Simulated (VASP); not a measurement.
Method: PBE GGA, VASP's PBE PAW potentials (set 64) (plane waves; VASP).

The input files of a VASP run:

File POSCAR:
```
Eu
1
   -2.2343760000     2.2343760000     2.2343760000
    2.2343760000    -2.2343760000     2.2343760000
    2.2343760000     2.2343760000    -2.2343760000
Eu
1
Direct
  0.0000000000   0.0000000000   0.0000000000
```

**INCAR**
```
SYSTEM = Eu
PREC = Accurate
ENCUT = 300
EDIFF = 1E-6
NELM = 100
ALGO = Normal
LREAL = .FALSE.
LASPH = .TRUE.
ISMEAR = 0
SIGMA = 0.2
GGA = PE
LMAXMIX = 6
LWAVE = .FALSE.
LCHARG = .FALSE.
ISIF = 2
ISPIN = 2
LORBIT = 11
```

File KPOINTS:
```
K-points
0
Gamma
 8 8 8
0 0 0
```

POTCAR, in this order: Eu (PBE.64 set). Program: vasp_std. The INCAR's line for the spin-polarised start is left out here.

Output

### OSZICAR
```
       N       E                     dE             d eps       ncg     rms          rms(c)
DAV:   1     0.875219173334E+02    0.87522E+02   -0.54041E+03  1976   0.159E+03
DAV:   2     0.910429998071E+00   -0.86611E+02   -0.80532E+02  2480   0.175E+02
DAV:   3    -0.802344072705E+01   -0.89339E+01   -0.88422E+01  2320   0.635E+01
DAV:   4    -0.905260133138E+01   -0.10292E+01   -0.10279E+01  3400   0.212E+01
DAV:   5    -0.909093601723E+01   -0.38335E-01   -0.38328E-01  2776   0.354E+00    0.295E+01
DAV:   6    -0.124478565394E+02   -0.33569E+01   -0.32358E+00  2320   0.127E+01    0.193E+01
DAV:   7    -0.114644185699E+02    0.98344E+00   -0.11679E+00  2896   0.120E+01    0.117E+01
DAV:   8    -0.114150399228E+02    0.49379E-01   -0.72385E-01  2528   0.110E+01    0.494E+00
DAV:   9    -0.113949343705E+02    0.20106E-01   -0.18135E-01  2800   0.535E+00    0.193E+00
DAV:  10    -0.113818214263E+02    0.13113E-01   -0.23009E-02  2936   0.919E-01    0.867E-01
DAV:  11    -0.113821640984E+02   -0.34267E-03   -0.30990E-03  3200   0.476E-01    0.662E-01
DAV:  12    -0.113819845135E+02    0.17958E-03   -0.99182E-04  2640   0.315E-01    0.344E-01
DAV:  13    -0.113819652420E+02    0.19272E-04   -0.40035E-04  2976   0.119E-01    0.753E-02
DAV:  14    -0.113819744894E+02   -0.92474E-05   -0.52599E-05  3096   0.636E-02    0.306E-02
DAV:  15    -0.113819733287E+02    0.11607E-05   -0.73310E-06  2936   0.201E-02    0.214E-02
DAV:  16    -0.113819731432E+02    0.18554E-06   -0.18141E-06  2472   0.115E-02
   1 F= -.11381973E+02 E0= -.11363866E+02  d E =-.362133E-01  mag=     7.3104
```

**OUTCAR**
```
------------------------ aborting loop because EDIFF is reached ----------------------------------------
  FORCE on cell =-STRESS in cart. coord.  units (eV):
  Direction    XX          YY          ZZ          XY          YZ          ZX
  --------------------------------------------------------------------------------------
  Total       -0.7710542     -0.7710542     -0.7710542     -0.0000000      0.0000000     -0.0000000
  in kB      -27.6864168    -27.6864168    -27.6864168     -0.0000000      0.0000000     -0.0000000
  external PRESSURE =     -27.6864168 kB  Pullay stress =       0.0000000 kB
  volume of cell :       44.62
      direct lattice vectors                 reciprocal lattice vectors
    -2.234376000  2.234376000  2.234376000     0.000000000  0.223776124  0.223776124
     2.234376000 -2.234376000  2.234376000     0.223776124  0.000000000  0.223776124
     2.234376000  2.234376000 -2.234376000     0.223776124  0.223776124  0.000000000
 POSITION                                       TOTAL-FORCE (eV/Angst)
 -----------------------------------------------------------------------------------
      0.00000      0.00000      0.00000         0.000000      0.000000     -0.000000
 -----------------------------------------------------------------------------------
    total drift:                                0.000000      0.000000     -0.000000
  FREE ENERGIE OF THE ION-ELECTRON SYSTEM (eV)
  ---------------------------------------------------
  free  energy   TOTEN  =       -11.3819731432 eV

  energy  without entropy=      -11.3457598277  energy(sigma->0) =      -11.36386649

 total charge

# of ion       s       p       d       f       tot
--------------------------------------------------
    1        2.082   5.691   0.277   6.647  14.697

 magnetization (x)

# of ion       s       p       d       f       tot
--------------------------------------------------
    1       -0.005  -0.085   0.129   6.645   6.684
```
(Selected blocks of OUTCAR.)

OUTCAR:
```
 val. band max:        1.8635024152   @ k =   0.5000   0.5000   0.3750

 cond. band min:       1.9188678653   @ k =   0.2500   0.2500   0.2500


 Fermi energy:         1.8901301354

 spin component 1

 k-point     1 :       0.0000    0.0000    0.0000
  band No.  band energies     occupation
      1     -39.8463      1.00000
      2     -18.4437      1.00000
      3     -18.4437      1.00000
      4     -18.4437      1.00000
      5      -2.4106      1.00000
      6       1.3750      0.99986
      7       1.3750      0.99986
      8       1.3750      0.99986
      9       1.5127      0.99619
     10       1.5127      0.99619
     11       1.5127      0.99619
     12       1.5446      0.99273
     13       3.6366      0.00000
     14       3.6366      0.00000
     15       3.6366      0.00000
     16       5.2541      0.00000

 k-point     2 :       0.1250    0.0000    0.0000
  band No.  band energies     occupation
      1     -39.8424      1.00000
      2     -18.4994      1.00000
      3     -18.4617      1.00000
      4     -18.4440      1.00000
      5      -2.0765      1.00000
      6       1.3706      0.99988
      7       1.3784      0.99985
      8       1.3852      0.99982
      9       1.4930      0.99751
     10       1.4960      0.99734
     11       1.5030      0.99690
     12       1.5260      0.99499
     13       3.4074      0.00000
     14       3.5027      0.00000
     15       4.0006      0.00000
     16       4.9840      0.00000

 k-point     3 :       0.2500    0.0000    0.0000
  band No.  band energies     occupation
      1     -39.8329      1.00000
      2     -18.6302      1.00000
      3     -18.5045      1.00000
      4     -18.4442      1.00000
      5      -1.1900      1.00000
      6       1.3681      0.99989
      7       1.3810      0.99984
      8       1.4184      0.99957
      9       1.4455      0.99917
     10       1.4625      0.99875
     11       1.4985      0.99719
...
```

At this cut-off the stress carries a Pulay error, which pulls relaxed volumes low. The run has a spin-polarised start, and its one-atom cell allows only ferromagnetic order, whereas europium's ground state is a spin spiral. This is a metal: the band edges printed are only the mesh levels nearest the Fermi energy, not a gap. Plain PBE, without a U, puts the occupied 4f levels too close to the Fermi energy.

The structure is bcc, from a computed database's Eu entry with the cell scaled, so the pressure isn't that of an equilibrium cell; how it stands against other phases isn't given here. The cell was not relaxed at this level.
